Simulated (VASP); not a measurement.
All values below come from PBE GGA, VASP's PBE PAW potentials (set 64) (plane waves; VASP 6.6.1).

A VASP calculation is set up with these files.

**INCAR**
```
ALGO=Normal
DIPOL=0.5 0.5 0.5
EDIFF=1E-5
EDIFFG=-0.03
ENCUT=400
GGA=PE
IBRION=2
IDIPOL=3
ISIF=2
ISMEAR=1
LASPH=.True.
LCHARG=.False.
LDIPOL=.True.
LMAXMIX=4
LREAL=.False.
LWAVE=.True.
NELM=100
NELMIN=4
NSW=120
PREC=Normal
SIGMA=0.1
SYSTEM=TiCo(110) slab
```

**POSCAR**
```
TiCo(110) slab
1
    2.9692665255     0.0000000000     0.0000000000
    0.0000000000     4.1991774361     0.0000000000
    0.0000000000     0.0000000000    29.5931054505
Ti Co
7 7
Direct
  0.0000000000   0.5000000000   0.2856902872
  0.0000000000   0.0000000000   0.3581661859
  0.0000000000   0.5000000000   0.4292626272
  0.0000000000   0.0000000000   0.5000000000
  0.0000000000   0.5000000000   0.5707373728
  0.0000000000   0.0000000000   0.6418338141
  0.0000000000   0.5000000000   0.7143097128
  0.5000000000   0.0000000000   0.2951084974
  0.5000000000   0.5000000000   0.3570452862
  0.5000000000   0.0000000000   0.4297694374
  0.5000000000   0.5000000000   0.5000000000
  0.5000000000   0.0000000000   0.5702305626
  0.5000000000   0.5000000000   0.6429547138
  0.5000000000   0.0000000000   0.7048915026
```

File KPOINTS:
```
K-points
0
Gamma
 9 7 1
```

POTCAR, in this order: Ti_sv Co (PBE.64 set). Program: vasp_std.

What will the output report for the number of irreducible k-points (NKPTS), largest plane-wave count, number of space-group operations, FFT grid (NGX, NGY, NGZ)?

- number of irreducible k-points (NKPTS): 20
- largest plane-wave count: 6744
- number of space-group operations: 8
- FFT grid (NGX, NGY, NGZ): 16 × 24 × 150

The cell is a thin slab with vacuum, built from TiCo (CsCl type): (110) face. The run is not spin-polarised, so no magnetic state was tried.
